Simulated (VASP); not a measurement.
A convergence study with VASP on KCl (space group no. 225 when undisturbed): a few settings are varied, all else stays as given below, so the limit is that of these other settings. One atom is moved off its site, so that forces are finite.

```xyz
2
Lattice="0.0000 3.1356 3.1356 3.1356 0.0000 3.1356 3.1356 3.1356 0.0000" Properties=species:S:1:pos:R:3 pbc="T T T"
K      0.0000     0.0000     0.0500
Cl     3.1356     3.1356     3.1356
```

The numbers are results of PBE GGA, VASP's PBE PAW potentials (set 64) (plane waves; VASP), not measurements. The last row used: 300 eV cut-off, 18×18×18 Γ-centred mesh shifted by (0.5, 0.5, 0.5), Fermi-Dirac smearing of 0.020 eV, potentials K_sv Cl.

Gaps are read on the run's mesh, which can miss a band edge.

| setting | E (eV/atom) | pressure (GPa) | gap on the mesh (eV) | irreducible k-points |
|---|---|---|---|---|
| 2×2×2 mesh | -3.4025 | 0.63 | 6.666 | 3 |
| 3×3×3 mesh | -3.3985 | 0.72 | 5.952 | 10 |
| 4×4×4 mesh | -3.3984 | 0.72 | 5.653 | 20 |
| 5×5×5 mesh | -3.3984 | 0.72 | 5.504 | 39 |
| 6×6×6 mesh | -3.3984 | 0.72 | 5.421 | 63 |
| 7×7×7 mesh | -3.3984 | 0.72 | 5.370 | 100 |
| 8×8×8 mesh | -3.3984 | 0.72 | 5.336 | 144 |
| 9×9×9 mesh | -3.3984 | 0.72 | 5.312 | 205 |
| 10×10×10 mesh | -3.3984 | 0.72 | … | 275 |
| 11×11×11 mesh | -3.3984 | 0.72 | 5.283 | 366 |
| 12×12×12 mesh | -3.3984 | 0.72 | 5.274 | 468 |
| 13×13×13 mesh | -3.3984 | 0.72 | 5.266 | 595 |
| 14×14×14 mesh | -3.3984 | 0.72 | 5.260 | 735 |
| 16×16×16 mesh | -3.3984 | 0.72 | 5.252 | 1088 |
| 18×18×18 mesh | -3.3984 | 0.72 | … | 1539 |

Fill in the missing entries.

- 18×18×18 mesh, gap on the mesh (eV): 5.246
- 10×10×10 mesh, gap on the mesh (eV): 5.296

Left out are rungs that failed or repeat a setting and relaxations that didn't move; long series are thinned to 24 rows.

The structure is a typed KCl crystal (space group no. 225). The cell was not relaxed at this level, it is distorted from the ideal structure.
